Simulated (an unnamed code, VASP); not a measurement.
# Cross-check of CdO between VASP and the unnamed code

One calculation is typed for both programs; each brings its own data sets. How far apart do they land? The cell is taken from a series of runs on this material, whose earlier steps may have relaxed, scaled, displaced or heated it; both programs get it as it stands.

Method: plane waves, with VASP 6.6.1 beside it; HSE06, in the unnamed code.

## Step 1: Starting point

It takes space group I4/mmm (No. 139, tetragonal). Conventional cell: a = 3.217 Å, b = 3.217 Å, c = 4.850 Å, α = 90.00°, β = 90.00°, γ = 90.00°. Nearest to Cd lie 6 O at 2.27 to 2.43 Å. O has 6 Cd at 2.27 to 2.43 Å nearest. Farther neighbours and most contacts between anions are not listed.

## Step 2: VASP: single point, HSE06

A single point takes one fixed geometry, so differences don't come from the geometry; what else differs is listed under the comparison.

Lines of VASP's logs that name or quote its potential files are left out.

The run reads the wave functions of an earlier VASP run, which isn't shown here.

INCAR reads:

```
SYSTEM = CdO
PREC = Accurate
ENCUT = 520
EDIFF = 1E-06
NELM = 100
ISMEAR = -1
SIGMA = 0.02
LREAL = .FALSE.
ALGO = Normal
LHFCALC = .TRUE.
AEXX = 0.25
GGA = PE
HFSCREEN = 0.208
LASPH = .TRUE.
NBANDS = 24
PRECFOCK = Fast
LORBIT = 11
LWAVE = .FALSE.
LCHARG = .FALSE.
KPAR = 8
ISIF = 2
```

POSCAR reads:

```
CdO
1.0
    3.2172281000      0.0000000000      0.0000000000
    0.0000000000      3.2172281000      0.0000000000
    0.0000000000      0.0000000000      4.8502824101
Cd O
2 2
Direct
    0.0000000000      0.0000000000      0.0000000000
    0.5000000000      0.5000000000      0.5000000000
    0.0000000000      0.0000000000      0.5000000000
    0.5000000000      0.5000000000      0.0000000000
```

KPOINTS reads:

```
Automatic mesh
0
Gamma
6 6 4
0 0 0
```

Potentials, in the order of the species: Cd and O (PBE family, release 64).

On the command line:

```console
$ mpirun -np 8 vasp_std
```

Numbers of over 12 decimals in the logs are rounded to 6 here.

The log of the run:

```text
[banner, memory and clock lines left out]
running    8 mpi-ranks, on    1 nodes
 distrk:  each k-point on    1 cores,    8 groups
 distr:  one band on    1 cores,    1 groups

 POSCAR found type information on POSCAR CdO
 POSCAR found :  2 types and       4 ions
|                                                                             |
|           W    W    AA    RRRRR   N    N  II  N    N   GGGG   !!!           |
|           W    W   A  A   R    R  NN   N  II  NN   N  G    G  !!!           |
|           W    W  A    A  R    R  N N  N  II  N N  N  G       !!!           |
|           W WW W  AAAAAA  RRRRR   N  N N  II  N  N N  G  GGG   !            |
|           WW  WW  A    A  R   R   N   NN  II  N   NN  G    G                |
|           W    W  A    A  R    R  N    N  II  N    N   GGGG   !!!           |
|                                                                             |
|     For optimal performance we recommend to set                             |
|       NCORE = 2 up to number-of-cores-per-socket                            |
|     NCORE specifies how many cores store one orbital (NPAR=cpu/NCORE).      |
|     This setting can greatly improve the performance of VASP for DFT.       |
|     The default, NCORE=1 might be grossly inefficient on modern             |
|     multi-core architectures or massively parallel machines. Do your        |
|     Unfortunately you need to use the default for GW and RPA                |
|     calculations (for HF NCORE is supported but not extensively tested      |
|     yet).                                                                   |
|                                                                             |

 LDA part: xc-table for (Slater+PW92), standard interpolation
 found WAVECAR, reading the header
 POSCAR, INCAR and KPOINTS ok, starting setup
 FFT: planning ... GRIDC
 FFT: planning ... GRID_SOFT
 FFT: planning ... GRID
 reading WAVECAR
 the WAVECAR file was read successfully
 initial charge from wavefunction
 entering main loop
       N       E                     dE             d eps       ncg     rms          rms(c)
DAV:   1    -0.198728141690E+02   -0.19873E+02   -0.92398E-01  1472   0.842E+00    0.207E+00
DAV:   2    -0.198808080685E+02   -0.79939E-02   -0.74162E-02  1496   0.264E+00    0.124E+00
DAV:   3    -0.198767376591E+02    0.40704E-02   -0.89950E-03  1632   0.889E-01    0.774E-01
DAV:   4    -0.198760752239E+02    0.66244E-03   -0.10103E-03  1584   0.388E-01    0.465E-01
DAV:   5    -0.198757942013E+02    0.28102E-03   -0.25814E-04  1464   0.175E-01    0.276E-01
DAV:   6    -0.198757118645E+02    0.82337E-04   -0.49794E-05  1480   0.633E-02    0.164E-01
DAV:   7    -0.198756827708E+02    0.29094E-04   -0.97540E-06  1472   0.335E-02    0.982E-02
DAV:   8    -0.198756741938E+02    0.85770E-05   -0.47678E-06  1464   0.220E-02    0.592E-02
DAV:   9    -0.198756712799E+02    0.29139E-05   -0.13023E-06   744   0.120E-02    0.359E-02
DAV:  10    -0.198756700691E+02    0.12108E-05   -0.55509E-07   736   0.771E-03    0.215E-02
DAV:  11    -0.198756696743E+02    0.39477E-06   -0.15599E-07   736   0.417E-03
   1 F= -.19875670E+02 E0= -.19875670E+02  d E =-.834690E-10
```

Parts of OUTCAR (step 2):

```text
ion  position               nearest neighbor table
   1  0.000  0.000  0.000-   4 2.27   4 2.27   4 2.27   4 2.27   3 2.43   3 2.43   2 3.33   2 3.33
                             2 3.33   2 3.33   2 3.33   2 3.33   2 3.33   2 3.33
   2  0.500  0.500  0.500-   3 2.27   3 2.27   3 2.27   3 2.27   4 2.43   4 2.43   1 3.33   1 3.33
                             1 3.33   1 3.33   1 3.33   1 3.33   1 3.33   1 3.33
   3  0.000  0.000  0.500-   2 2.27   2 2.27   2 2.27   2 2.27   1 2.43   1 2.43
   4  0.500  0.500  0.000-   1 2.27   1 2.27   1 2.27   1 2.27   2 2.43   2 2.43

  LATTYP: Found a simple tetragonal cell.
 ALAT       =     3.2172281000
 C/A-ratio  =     1.5075966824

 Subroutine GETGRP returns: Found 16 space group operations
 (whereof 16 operations were pure point group operations)

The static configuration has the point symmetry D_4h.

 Found     30 irreducible k-points:

   k-points           NKPTS =     30   k-points in BZ     NKDIM =    144   number of bands    NBANDS=     24

   dimension x,y,z NGX =    24 NGY =   24 NGZ =   36
   dimension x,y,z NGXF=    48 NGYF=   48 NGZF=   72

   ENCUT  =  520.0 eV  38.22 Ry    6.18 a.u.   5.98  5.98  9.02*2*pi/ulx,y,z

   NELECT =      36.0000    total number of electrons

 k-points in reciprocal lattice and weights: Automatic mesh
   0.00000000  0.00000000  0.00000000       0.007
   0.16666667  0.00000000  0.00000000       0.028
   0.33333333  0.00000000  0.00000000       0.028
   0.50000000  0.00000000  0.00000000       0.014
   0.16666667  0.16666667  0.00000000       0.028
   0.33333333  0.16666667  0.00000000       0.056
   0.50000000  0.16666667  0.00000000       0.028
   0.33333333  0.33333333  0.00000000       0.028
   0.50000000  0.33333333  0.00000000       0.028
[...]
0.50000000  0.33333333  0.50000000       0.028
   0.50000000  0.50000000  0.50000000       0.007

  exchange ACFDT corr.  =         0.00000000  see jH, gK, PRB 81, 115126

 average (electrostatic) potential at core
       1 -30.9620       2 -30.9620       3 -65.4850       4 -65.4850

 E-fermi :   1.9523

 k-point     1 :       0.0000    0.0000    0.0000
  band No.  band energies     occupation
    ...
     14      -1.2026      2.00000
     15      -1.2026      2.00000
     16      -0.2716      2.00000
     17      -0.2716      2.00000
     18      -0.0574      2.00000
     19       2.3213      0.00000
     20       7.0452      0.00000
     21      11.4468      0.00000
     22      14.7162      0.00000
     23      17.5957      0.00000
    ...

 k-point     2 :       0.1667    0.0000    0.0000
  band No.  band energies     occupation
    ...
     14      -1.5804      2.00000
     15      -1.3542      2.00000
     16      -0.5314      2.00000
     17      -0.0840      2.00000
     18       0.2376      2.00000
     19       3.8731      0.00000
     20       7.9537      0.00000
     21      11.4135      0.00000
     22      13.2812      0.00000
     23      15.9646      0.00000
    ...

 k-point     3 :       0.3333    0.0000    0.0000
  band No.  band energies     occupation
    ...
     14      -2.1184      2.00000
     15      -1.8738      2.00000
     16      -0.2824      2.00000
     17       0.7214      2.00000
     18       1.1551      2.00000
     19       6.2010      0.00000
     20       9.8559      0.00000
     21      10.8580      0.00000
     22      11.4605      0.00000
     23      13.4732      0.00000
    ...

  Total        3.7904345      3.7904345      0.8951246      0.0000000      0.0000000      0.0000000
  in kB      120.9675407    120.9675407     28.5669149      0.0000000      0.0000000      0.0000000
  external PRESSURE =      90.1673321 kB  Pullay stress =       0.0000000 kB

  energy-cutoff  :      520.00
  volume of cell :       50.20
      direct lattice vectors                 reciprocal lattice vectors
     3.217228100  0.000000000  0.000000000     0.310826578  0.000000000  0.000000000
     0.000000000  3.217228100  0.000000000     0.000000000  0.310826578  0.000000000
     0.000000000  0.000000000  4.850282410     0.000000000  0.000000000  0.206173562

 POSITION                                       TOTAL-FORCE (eV/Angst)
 -----------------------------------------------------------------------------------
      0.00000      0.00000      0.00000        -0.000000      0.000000      0.000000
      1.60861      1.60861      2.42514        -0.000000      0.000000      0.000000
      0.00000      0.00000      2.42514        -0.000000      0.000000      0.000000
      1.60861      1.60861      0.00000         0.000000     -0.000000     -0.000000
 -----------------------------------------------------------------------------------
    total drift:                               -0.000000      0.000000     -0.000000

  FREE ENERGIE OF THE ION-ELECTRON SYSTEM (eV)
  ---------------------------------------------------
  free  energy   TOTEN  =       -19.8756696743 eV

  energy  without entropy=      -19.8756696742  energy(sigma->0) =      -19.87566967

 total charge
# of ion       s       p       d       tot
------------------------------------------
    1        0.312   0.269   9.701  10.281
    2        0.312   0.269   9.701  10.281
    3        1.570   3.426   0.000   4.995
    4        1.570   3.426   0.000   4.995
--------------------------------------------------
tot          3.762   7.390  19.401  30.554

[... 3 further parts left out ...]
```

The run ends at a pressure of 9.02 GPa.

(Part 1 of 2 ends here.)

[Lines on the potential files, build, host, timing and source positions are cut from VASP's logs without a mark.]

[Logs are printed without paths, hosts, clocks, repeated set-up lines and the standing remarks that a program may print on its own settings, such as how far it seeks lower states.]

[Hosts, paths, dates, database ids (printed as entryN), source tags and the programs' standing remarks are cut or masked in the printed files.]

[VASP runs that did not converge can be left out without a line of their own.]
